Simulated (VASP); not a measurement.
A run of VASP 6.6.1 is set up as follows.

The input INCAR:

```
SYSTEM = AcSi2
PREC = Accurate ; ENCUT = 520
EDIFF = 1E-6 ; ISMEAR = 0
SIGMA = 0.05 ; LREAL = .FALSE.
LASPH = .TRUE. ; NELM = 100
ALGO = Fast ; ISIF = 2
LWAVE = .FALSE. ; LCHARG = .FALSE.
GGA = PS ; NBANDS = 16
```

The input KPOINTS:

```
Automatic mesh
0
G
  6 6 4
  0 0 0
```

POSCAR

```
AcSi2
1.0
    4.3818021535      0.0000000000      0.0000000000
   -2.1909010768      3.7947519793      0.0000000000
    0.0000000000      0.0000000000      4.7444491403
Ac Si
1 2
Direct
    0.0000000000      0.0000000000      0.0000000000
    0.3333333333      0.6666666667      0.5000000000
    0.6666666667      0.3333333333      0.5000000000
```

Potentials or basis: VASP PAW PBE potentials, release 64 (Ac, Si).

Command:

```bash
$ cat potpaw_PBE.64/Ac/POTCAR potpaw_PBE.64/Si/POTCAR > POTCAR
$ mpirun -np 1 vasp_std > vasp.out
```

Estimate the pressure.

-8.0 GPa.

Estimate the band gap on the k mesh.

none (metal or under the smearing width).

Stress tensor (GPa, compression positive):
```
-7.84  0.00  0.00
 0.00 -7.84  0.00
 0.00  0.00 -8.30
```

Caveat: the PAW data sets were made with another functional, which shifts forces and pressure a little; spin-orbit coupling is left out, which moves the levels of the heavy elements.

Time and hardware: the PBEsol single point behind this (3 atoms in its input) needed 23 s on one MPI rank of Intel Xeon 6975P-C (Granite Rapids). The host was shared, so the time is rough.
